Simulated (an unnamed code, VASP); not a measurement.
# Cross-check of Si26C27 (V_Si) between VASP and the unnamed code

Aim: how closely do two programs agree when they are given the same cell, functional and k mesh? Of the first pair: The structure shown is the start of the unnamed-code relaxation below; VASP solves that cell, so the two are compared at the walk's first step.

Calculated with the unnamed code; plane waves, with VASP 6.6.1 beside it; r2SCAN.

### 1. Set-up

The cell holds 53 atoms: 26 Si and 27 C. Its edges and angles: a = 8.964 Å, b = 8.964 Å, c = 8.964 Å, α = 60.0°, β = 60.0°, γ = 60.0°. It derives from SiC (SiC (F-43m)). Nearest the centre at fractional (0.333, 0.667, 0.667): C35 at 1.81 Å, C43 at 1.82 Å, C44 at 1.82 Å, C41 at 1.87 Å, Si15 at 2.94 Å, Si16 at 2.95 Å, Si9 at 2.96 Å, Si17 at 2.97 Å. The cell carries charge +1.

### 2. The unnamed code: relaxation, r2SCAN

The unnamed code runs on its PAW soft_1 files.

The two programs are compared at the cell with which this relaxation starts, whose forces are those of its first step.

input.yaml

```yaml
crystal:
  lattice:
    - [0.0, 6.33884207, 6.33884207]
    - [6.33884207, 0.0, 6.33884207]
    - [6.33884207, 6.33884207, 0.0]
  atoms:
    - { symbol: Si, position: [0.0, 0.0, 0.0] }
    - { symbol: C, position: [0.08333333, 0.08333333, 0.08333333] }
    - { symbol: Si, position: [0.0, 0.0, 0.33333333] }
    - { symbol: C, position: [0.08333333, 0.08333333, 0.41666667] }
    - { symbol: Si, position: [0.0, 0.0, 0.66666667] }
    - { symbol: C, position: [0.08333333, 0.08333333, 0.75] }
    - { symbol: Si, position: [0.0, 0.33333333, 0.0] }
    - { symbol: C, position: [0.08333333, 0.41666667, 0.08333333] }
    - { symbol: Si, position: [0.0, 0.33333333, 0.33333333] }
    - { symbol: C, position: [0.08333333, 0.41666667, 0.41666667] }
    - { symbol: Si, position: [0.0, 0.33333333, 0.66666667] }
    - { symbol: C, position: [0.08333333, 0.41666667, 0.75] }
    - { symbol: Si, position: [0.0, 0.66666667, 0.0] }
    - { symbol: C, position: [0.08333333, 0.75, 0.08333333] }
    - { symbol: Si, position: [0.0, 0.66666667, 0.33333333] }
    - { symbol: C, position: [0.08333333, 0.75, 0.41666667] }
    - { symbol: Si, position: [0.0, 0.66666667, 0.66666667] }
    - { symbol: C, position: [0.08333333, 0.75, 0.75] }
    - { symbol: Si, position: [0.33333333, 0.0, 0.0] }
    - { symbol: C, position: [0.41666667, 0.08333333, 0.08333333] }
    - { symbol: Si, position: [0.33333333, 0.0, 0.33333333] }
    - { symbol: C, position: [0.41666667, 0.08333333, 0.41666667] }
    - { symbol: Si, position: [0.33333333, 0.0, 0.66666667] }
    - { symbol: C, position: [0.41666667, 0.08333333, 0.75] }
    - { symbol: Si, position: [0.33333333, 0.33333333, 0.0] }
    - { symbol: C, position: [0.41666667, 0.41666667, 0.08333333] }
    - { symbol: Si, position: [0.33333333, 0.33333333, 0.33333333] }
    - { symbol: C, position: [0.41666667, 0.41666667, 0.41666667] }
    - { symbol: Si, position: [0.33333333, 0.33333333, 0.66666667] }
    - { symbol: C, position: [0.41666667, 0.41666667, 0.75] }
    - { symbol: Si, position: [0.33333333, 0.66666667, 0.0] }
    - { symbol: C, position: [0.41666667, 0.75, 0.08333333] }
    - { symbol: Si, position: [0.33333333, 0.66666667, 0.33333333] }
    - { symbol: C, position: [0.41666667, 0.75, 0.41666667] }
    - { symbol: C, position: [0.41666667, 0.75, 0.75] }
    - { symbol: Si, position: [0.66666667, 0.0, 0.0] }
    - { symbol: C, position: [0.75, 0.08333333, 0.08333333] }
    - { symbol: Si, position: [0.66666667, 0.0, 0.33333333] }
    - { symbol: C, position: [0.75, 0.08333333, 0.41666667] }
    - { symbol: Si, position: [0.66666667, 0.0, 0.66666667] }
    - { symbol: C, position: [0.75, 0.08333333, 0.75] }
    - { symbol: Si, position: [0.66666667, 0.33333333, 0.0] }
    - { symbol: C, position: [0.75, 0.41666667, 0.08333333] }
    - { symbol: Si, position: [0.66666667, 0.33333333, 0.33333333] }
    - { symbol: C, position: [0.75, 0.41666667, 0.41666667] }
    - { symbol: Si, position: [0.66666667, 0.33333333, 0.66666667] }
    - { symbol: C, position: [0.75, 0.41666667, 0.75] }
    - { symbol: Si, position: [0.66666667, 0.66666667, 0.0] }
    - { symbol: C, position: [0.75, 0.75, 0.08333333] }
    - { symbol: Si, position: [0.66666667, 0.66666667, 0.33333333] }
    - { symbol: C, position: [0.75, 0.75, 0.41666667] }
    - { symbol: Si, position: [0.66666667, 0.66666667, 0.66666667] }
    - { symbol: C, position: [0.75, 0.75, 0.75] }
  host:
    repeats: [3, 3, 3]
    atoms:
      - { symbol: Si, position: [0.0, 0.0, 0.0] }
      - { symbol: C, position: [0.25, 0.25, 0.25] }
total_charge: 1
basis:
  ecutwfc: 500
  xc_grid: 2
hamiltonian:
  xc: r2scan
  pseudopotentials: { kind: paw, paw: { folder: soft_1 } }
kpoints:
  mp_grid: { grid: [2, 2, 2], shift: [0.5, 0.5, 0.5] }
magnetization:
  spin_polarized: true
  initial_magnetization: 3
  spin_locking: { lock_magnetization: hard }
scf:
  occupations: { method: fixed }
  max_iter: 80
output:
  forces: true
  charged_corrections:
    epsilon: 7.06
    static_epsilon: 10.43
    defect_position: [0.333333, 0.666667, 0.666667]
relax:
  f_tol: 0.02
  max_steps: 80
  random_displacement: { amplitude: 0.05, seed: 3568 }
checkpoint:
  write: "../qp1_M3.relax.run"
  compress: false
  write_wavefunctions: true
  write_every: 100000
```

Launch:

```sh
$ dft run input.yaml --threads 8 --pin off --max-ram 15073MiB --backend cpu --events-out ev --progress --plain --runs-dir out
```

Numbers of over 12 decimals in the logs are rounded to 6 here.

The log of the run:

```text
Warning: This run holds its total moment fixed (magnetization.spin_locking.lock_magnetization: hard) and mixes its density by anderson or broyden (scf.mixing.algorithm, typed or taken by auto). Slabs with a fixed moment have converged under broyden above another state at the same moment, at the default mixing steps and at smaller ones, and under scf.lower_state_search: standard, light or off a state that such a mixer [...]
Engine: dft, aarch64-unknown-linux-gnu
Pseudopotentials: kind: paw
Pseudopotential: Si, paw, valence charge 4, recommended cutoff 500 eV (meta_gga), soft_1/Si.paw
Pseudopotential: C, paw, valence charge 4, recommended cutoff 500 eV (meta_gga), soft_1/C.paw
Functional definition: r2SCAN
  parameter k0 = 0.174
  parameter k1 = 0.065
  parameter a1 = 4.9479
  exchange = r2scan_x(k0 = k0, k1 = k1, a1 = a1)
  correlation = r2scan_c
Crystal: 53 atoms, lattice volume = 509.401 Å³
Basis set: ecut = 500 eV, 12939 PW (Γ), exchange–correlation on 144×144×144 points (8 copies of the dense FFT grid, shifted against one another)
Bands: 160, of which v1, the nominal top of the filled ones, is band 106 counted from 1 (105 counted from 0)
Symmetry: 1 space group operations
k-points: 4 of 8 (time reversal used)
Non-local potential: Si, projectors of the file, l = 0: 2, l = 1: 2, l = 2: 1
Non-local potential: C, projectors of the file, l = 0: 2, l = 1: 2, l = 2: 1
PAW form: soft (Blöchl's): semilocal exchange-correlation on the pseudo side does not see the compensation charge
PAW frozen core: Si, regenerated for the run's functional (the file was generated under x = pbe(κ = 0.804, μ = 0.219515), c = pbe(β = 0.066725))
PAW frozen core: C, regenerated for the run's functional (the file was generated under x = pbe(κ = 0.804, μ = 0.219515), c = pbe(β = 0.066725))
PAW one-centre angular grid: Si, 302 points (default); XC on 160 Gauss nodes
PAW one-centre angular grid: C, 302 points (default); XC on 219 of its mesh's 2255 points in the sphere
Initial density: superposition of atomic densities (chi_scale 0.1, normalization cell)
Starting moments: Σ|m| = 3 μB on 53 of 53 sites
Initial wavefunctions: pseudopotential atomic-orbital guess
Functional: x = r2scan, c = r2scan; τ floored in thin density (d = 2e-4 eV/Å³)
SCF iter   1: F=—  HF=-23461.443812 eV  |F-HF|=—  |Δ(HF+E_count)|=         —  Δρ=8.06e-2 (↑8.06e-2 ↓7.99e-2)  dr2=1.51e2  dr2_τ=4.23e0  dr2_m=4.80e-1  M=3.000 μB ∫|m|=3.002 μB  β_m=1.20  ethr=3.10e-3  ⟨swp⟩=5.0  Hψ=4494  notcnv=0  defer=404
preconditioner: auto → Resta (q_TF=auto, 2.356 Å⁻¹)  ε∞=3.8  [insulator: Δε(μ)=0.015 eV  Ē_g=14.213 eV  n_scr=112 (ndim 8)  ℏωp=23.9 eV  f_vac=0.000  ε∞_Penn≈3.8]
spin=Collinear: Resta preconditioning applied to the charge; magnetization (m = ρ↑ − ρ↓) channel mixes plain (no charge-response kernel on spin).
SCF iter   2: F=—  HF=-23432.731636 eV  |F-HF|=—  |Δ(HF+E_count)|=    2.87e1  Δρ=4.75e-2 (↑4.74e-2 ↓4.75e-2)  dr2=5.19e1  dr2_τ=2.16e-1  dr2_m=2.17e-2  M=3.000 μB ∫|m|=3.180 μB  β_m=1.20  ethr=3.10e-3  ⟨swp⟩=3.1  Hψ=2245  notcnv=0  defer=418  κ⁻¹=1.0e0(r=1)
SCF iter   3: F=—  HF=-23422.230709 eV  |F-HF|=—  |Δ(HF+E_count)|=    1.05e1  Δρ=1.72e-2 (↑1.72e-2 ↓1.69e-2)  dr2=4.36e0  dr2_τ=2.78e-2  dr2_m=2.39e-2  M=3.000 μB ∫|m|=3.312 μB  β_m=1.20  ethr=3.10e-3  ⟨swp⟩=3.1  Hψ=2077  notcnv=0  defer=413  κ⁻¹=7.4e-2(r=2)
SCF iter   4: F=—  HF=-23422.649540 eV  |F-HF|=—  |Δ(HF+E_count)|=   4.19e-1  Δρ=1.10e-2 (↑1.10e-2 ↓1.09e-2)  dr2=1.40e0  dr2_τ=9.75e-3  dr2_m=7.76e-3  M=3.000 μB ∫|m|=3.434 μB  β_m=1.20  ethr=2.07e-3  ⟨swp⟩=3.5  Hψ=1931  notcnv=0  defer=418  κ⁻¹=8.1e-3(r=3)
SCF iter   5: F=—  HF=-23422.916933 eV  |F-HF|=—  |Δ(HF+E_count)|=   2.67e-1  Δρ=5.03e-3 (↑4.99e-3 ↓5.03e-3)  dr2=2.86e-1  dr2_τ=3.53e-3  dr2_m=4.55e-3  M=3.000 μB ∫|m|=3.842 μB  β_m=1.20  ethr=6.63e-4  ⟨swp⟩=3.2  Hψ=1660  notcnv=0  defer=419  κ⁻¹=2.5e-3(r=4)
SCF iter   6: F=—  HF=-23422.992266 eV  |F-HF|=—  |Δ(HF+E_count)|=   7.53e-2  Δρ=1.44e-3 (↑1.32e-3 ↓1.44e-3)  dr2=3.76e-2  dr2_τ=3.14e-4  dr2_m=5.28e-4  M=3.000 μB ∫|m|=4.139 μB  β_m=1.20  ethr=1.36e-4  ⟨swp⟩=3.4  Hψ=1789  notcnv=0  defer=420  κ⁻¹=3.2e-4(r=5)
SCF iter   7: F=—  HF=-23423.000247 eV  |F-HF|=—  |Δ(HF+E_count)|=   7.98e-3  Δρ=5.89e-4 (↑5.89e-4 ↓5.68e-4)  dr2=4.86e-3  dr2_τ=4.09e-5  dr2_m=7.28e-5  M=3.000 μB ∫|m|=4.197 μB  β_m=1.20  ethr=1.78e-5  ⟨swp⟩=3.0  Hψ=1689  notcnv=0  defer=420  κ⁻¹=5.9e-5(r=6)
[...]
k-point 2 ↑: bands = [... 102 lower, 9.3184, 9.3876, 9.6109, 9.7454, 10.2390, 11.4136, 12.5322, 13.8119, ... 50 higher]
  k-point 3 ↓: bands = [... 102 lower, 9.4537, 9.6030, 9.8560, 10.5161, 12.1387, 12.4190, 12.5762, 13.8798, ... 50 higher]
--- Relaxed structure (5 steps of the walk, 4 accepted, 0 SCFs on fresh bases) ---
  F+E_penalty+E_count = -23425.41686201 eV   max|allowed force component| = 1.711e-2 eV/Å
  atoms:
    - { symbol: Si, position: [0.000834256, 7.563262667683392e-5, 0.000356148] }
    - { symbol: C, position: [0.084138, 0.082738, 0.083789] }
    - { symbol: Si, position: [0.000623525, 0.000183937, 0.333766] }
    - { symbol: C, position: [0.083379, 0.084123, 0.416349] }
    - { symbol: Si, position: [0.0046114, 0.000461338, 0.665052] }
    - { symbol: C, position: [0.083289, 0.084301, 0.750536] }
    - { symbol: Si, position: [0.000733463, 0.333221, 0.000636846] }
    - { symbol: C, position: [0.083551, 0.415512, 0.084809] }
    - { symbol: Si, position: [0.000401688, 0.333612, 0.334066] }
    - { symbol: C, position: [0.083452, 0.416510, 0.417264] }
    - { symbol: Si, position: [0.000247166, 0.333691, 0.666989] }
    - { symbol: C, position: [0.083385, 0.415602, 0.750618] }
    - { symbol: Si, position: [0.00501124, 0.664334, 0.000880695] }
    - { symbol: C, position: [0.083462, 0.749733, 0.084949] }
    - { symbol: Si, position: [0.00036108, 0.666658, 0.333940] }
    - { symbol: C, position: [0.083458, 0.749663, 0.416491] }
    - { symbol: Si, position: [0.00488693, 0.664352, 0.664922] }
    - { symbol: C, position: [0.075434, 0.752736, 0.753268] }
    - { symbol: Si, position: [0.334574, -0.000242076, 0.000395979] }
    - { symbol: C, position: [0.417101, 0.083149, 0.084218] }
    - { symbol: Si, position: [0.332851, 0.000586959, 0.335849] }
    - { symbol: C, position: [0.416874, 0.084054, 0.416832] }
    - { symbol: Si, position: [0.332498, 0.000811509, 0.665893] }
    - { symbol: C, position: [0.417045, 0.083254, 0.750149] }
    - { symbol: Si, position: [0.333000, 0.334953, 0.00125683] }
    - { symbol: C, position: [0.416959, 0.416043, 0.084687] }
    - { symbol: Si, position: [0.333516, 0.333694, 0.333929] }
    - { symbol: C, position: [0.416815, 0.416021, 0.417036] }
    - { symbol: Si, position: [0.332569, 0.335322, 0.666051] }
    - { symbol: C, position: [0.420226, 0.403483, 0.755534] }
    - { symbol: Si, position: [0.332736, 0.665581, 0.00104398] }
    - { symbol: C, position: [0.417258, 0.749096, 0.084255] }
    - { symbol: Si, position: [0.332726, 0.665467, 0.335970] }
    - { symbol: C, position: [0.420210, 0.754758, 0.404466] }
    - { symbol: C, position: [0.420146, 0.754807, 0.755343] }
    - { symbol: Si, position: [0.667528, -0.000148635, 0.000421835] }
    - { symbol: C, position: [0.750407, 0.082994, 0.083793] }
    - { symbol: Si, position: [0.666940, 0.000237461, 0.333945] }
    - { symbol: C, position: [0.750400, 0.082971, 0.417160] }
    - { symbol: Si, position: [0.667345, 3.7635402839852894e-5, 0.667057] }
    - { symbol: C, position: [0.751333, 0.082999, 0.749924] }
    - { symbol: Si, position: [0.667042, 0.333696, 0.000394322] }
    - { symbol: C, position: [0.750499, 0.416147, 0.083907] }
    - { symbol: Si, position: [0.667057, 0.333474, 0.333925] }
    - { symbol: C, position: [0.750747, 0.416163, 0.416829] }
    - { symbol: Si, position: [0.666902, 0.336389, 0.665984] }
    - { symbol: C, position: [0.750816, 0.416214, 0.750523] }
    - { symbol: Si, position: [0.667578, 0.666465, 0.000431797] }
    - { symbol: C, position: [0.751626, 0.749121, 0.083517] }
    - { symbol: Si, position: [0.666979, 0.665490, 0.336860] }
    - { symbol: C, position: [0.750932, 0.749866, 0.416748] }
    - { symbol: Si, position: [0.666853, 0.665389, 0.665546] }
    - { symbol: C, position: [0.751410, 0.749349, 0.750110] }
```

Wall time 5.4 min (8 threads of Arm Neoverse N1, shared host); peak memory 4.5 GiB.

### 3. VASP: single point, r2SCAN, start cell, pair 1

The same cell, functional and mesh now go to VASP, with its own data sets.

Lines of VASP's logs that name or quote its potential files are left out.

INCAR

```
SYSTEM = Si26C27
PREC = Accurate
ENCUT = 580
EDIFF = 1E-06
NELM = 200
ISMEAR = 0
SIGMA = 0.01
LREAL = Auto
ALGO = Normal
METAGGA = R2SCAN
LASPH = .TRUE.
NELECT = 211
NBANDS = 144
ISPIN = 2
MAGMOM = 0 0 0 0 0 0 0 0 0 0 0 0 0 0 0 0 0 0 0 0 0 0 -0 0 -0 -0 0.02 0.03 0.02 0.03 0.02 0.03 0.03 0.03 -0.23 0.07 0.03 0.07 0.03 0.03 0.4 0.08 0.4 0.4 0.03 0.03 0.03 0.03 0.03 0.03 0.03 0.03 0.03
LORBIT = 11
LWAVE = .FALSE.
LCHARG = .FALSE.
ISIF = 2
ISYM = 0
NUPDOWN = 3
GGA_COMPAT = .FALSE.
LMIXTAU = .TRUE.
KPAR = 4
```

POSCAR

```
Si26C27
1.0
    0.0000000000      6.3388420664      6.3388420664
    6.3388420664      0.0000000000      6.3388420664
    6.3388420664      6.3388420664      0.0000000000
Si C
26 27
Direct
    0.9962432413      0.0065771476      0.9979307735
    0.0042830378      0.0035849607      0.3295853530
    0.9976449958      0.0044706903      0.6697589174
    0.0032124952      0.3350098453      0.0018646150
    0.9970295048      0.3303757182      0.3399768408
    0.0049760666      0.3337873823      0.6605969128
    0.0018383484      0.6601079434      0.0038899849
    0.9989911407      0.6677419875      0.3387792246
    0.0049912902      0.6681860749      0.6607844076
    0.3370267752      0.9966382661      0.9955202386
    0.3331277981      0.0040303102      0.3270266838
    0.3381070987      0.9992854373      0.6685537288
    0.3330087700      0.3274478175      0.0010812700
    0.3339419058      0.3284778163      0.3316323357
    0.3345513231      0.3392619626      0.6632520508
    0.3383934286      0.6645547335      0.9947970781
    0.3325055236      0.6729853742      0.3323950933
    0.6602598639      0.9999611917      0.0036680201
    0.6692809910      0.9932482148      0.3346154515
    0.6630873519      0.0005931683      0.6634375736
    0.6665857038      0.3346021999      0.0048785724
    0.6729109915      0.3295023725      0.3338056821
    0.6714108753      0.3329487433      0.6606100067
    0.6609539970      0.6655534175      0.0050017022
    0.6722443871      0.6671507123      0.3278022986
    0.6628713030      0.6674265514      0.6728011923
    0.0809051550      0.0783056266      0.0857866459
    0.0889905434      0.0778747908      0.4170143336
    0.0896616439      0.0823702491      0.7491682156
    0.0863211284      0.4199262219      0.0836121163
    0.0836407493      0.4109503712      0.4220932580
    0.0830086938      0.4218923538      0.7441734548
    0.0795303771      0.7561992316      0.0839316541
    0.0856782665      0.7490781361      0.4107179155
    0.0863671147      0.7481376646      0.7543569393
    0.4112673849      0.0835548503      0.0890536464
    0.4164812709      0.0802220650      0.4231662458
    0.4168434822      0.0819952595      0.7560451814
    0.4172152378      0.4168276276      0.0885301281
    0.4201335153      0.4120094763      0.4209902963
    0.4219293480      0.4115706737      0.7478502304
    0.4149301990      0.7567017682      0.0798600114
    0.4152435843      0.7551532993      0.4184539498
    0.4216638421      0.7500066180      0.7439818583
    0.7500597822      0.0793088856      0.0896836511
    0.7462706044      0.0806805872      0.4166245936
    0.7464865744      0.0794245218      0.7555885523
    0.7504569368      0.4212368713      0.0845938413
    0.7502356030      0.4137381832      0.4230111702
    0.7441043570      0.4213550317      0.7521447845
    0.7546635411      0.7526483465      0.0815109439
    0.7558150921      0.7488098694      0.4114999984
    0.7433730720      0.7517103992      0.7511756012
```

KPOINTS

```
Points of the shifted mesh
8
Reciprocal
 0.2500000000  0.2500000000  0.2500000000 1
 0.2500000000  0.2500000000  0.7500000000 1
 0.2500000000  0.7500000000  0.2500000000 1
 0.2500000000  0.7500000000  0.7500000000 1
 0.7500000000  0.2500000000  0.2500000000 1
 0.7500000000  0.2500000000  0.7500000000 1
 0.7500000000  0.7500000000  0.2500000000 1
 0.7500000000  0.7500000000  0.7500000000 1
```

PAW data sets: Si and C (PBE family, release 64).

Launch:

```sh
$ mpirun -np 8 vasp_std
```

The log of the run:

```text
[banner, memory and clock lines left out]
running    8 mpi-ranks, on    1 nodes
[...]
|                                                                             |
|           W    W    AA    RRRRR   N    N  II  N    N   GGGG   !!!           |
|           W    W   A  A   R    R  NN   N  II  NN   N  G    G  !!!           |
|           W    W  A    A  R    R  N N  N  II  N N  N  G       !!!           |
|           W WW W  AAAAAA  RRRRR   N  N N  II  N  N N  G  GGG   !            |
|           WW  WW  A    A  R   R   N   NN  II  N   NN  G    G                |
|           W    W  A    A  R    R  N    N  II  N    N   GGGG   !!!           |
|                                                                             |
|     For optimal performance we recommend to set                             |
|       NCORE = 2 up to number-of-cores-per-socket                            |
|     NCORE specifies how many cores store one orbital (NPAR=cpu/NCORE).      |
|     This setting can greatly improve the performance of VASP for DFT.       |
[...]
DAV:   5    -0.587306317330E+03   -0.38639E-01   -0.38585E-01  5560   0.150E+00BRMIX: very serious problems
 the old and the new charge density differ
 old charge density:   212.00000 new  211.00000
BRMIX: very serious problems
 the old and the new charge density differ
 old charge density:   212.00000 new  211.00000
BRMIX: very serious problems
 the old and the new charge density differ
 old charge density:   212.00000 new  211.00000
BRMIX: very serious problems
 the old and the new charge density differ
 old charge density:   212.00000 new  211.00000
    0.520E+01
DAV:   6    -0.526571963179E+03    0.60734E+02   -0.13895E+02  5192   0.246E+01    0.301E+01
DAV:   7    -0.499432049189E+03    0.27140E+02   -0.12714E+01  5216   0.959E+00    0.119E+01
DAV:   8    -0.505022147195E+03   -0.55901E+01   -0.14466E+01  5312   0.967E+00    0.655E+00
DAV:   9    -0.506705676123E+03   -0.16835E+01   -0.29177E+00  5192   0.497E+00    0.217E+00
[...]
DAV:  17    -0.507924929941E+03   -0.17762E-04   -0.44497E-05  5240   0.211E-02    0.157E-02
DAV:  18    -0.507924928690E+03    0.12512E-05   -0.40309E-06  4808   0.593E-03    0.494E-03
DAV:  19    -0.507924929139E+03   -0.44908E-06   -0.71034E-07  2824   0.293E-03
   1 F= -.50792493E+03 E0= -.50792493E+03  d E =-.333315E-05  mag=     3.0000
```

From OUTCAR (step 3):

```text
  FREE ENERGIE OF THE ION-ELECTRON SYSTEM (eV)
  ---------------------------------------------------
  free  energy   TOTEN  =      -507.9249291388 eV

  energy  without entropy=     -507.9249258056  energy(sigma->0) =     -507.92492747

 magnetization (x)
# of ion       s       p       d       tot
------------------------------------------
    1       -0.001   0.001   0.000  -0.000
    2       -0.001   0.002   0.000   0.002
    3        0.002   0.006   0.000   0.008
    4       -0.001   0.002   0.000   0.001
    5       -0.001   0.001   0.000  -0.000
    6       -0.002   0.001   0.000  -0.001
    7        0.002   0.006   0.000   0.008
    8       -0.002   0.001   0.000  -0.001
    9        0.002   0.011   0.000   0.012
   10       -0.001  -0.001   0.000  -0.002
   11       -0.002  -0.000   0.000  -0.002
   12       -0.003  -0.002   0.000  -0.005
   13       -0.002  -0.002   0.000  -0.004
[...]
--------------------------------------------------
tot          0.149   1.533   0.000   1.682
```

SCAN-type functionals tend to overstate the moments of itinerant magnets.

(Part 1 of 2 ends here.)

[Lines on the potential files, build, host, timing and source positions are cut from VASP's logs without a mark.]

[Logs are printed without paths, hosts, clocks, repeated set-up lines and the standing remarks that a program may print on its own settings, such as how far it seeks lower states.]

[Hosts, paths, dates, database ids (printed as entryN), source tags and the programs' standing remarks are cut or masked in the printed files.]

[VASP runs that did not converge can be left out without a line of their own.]
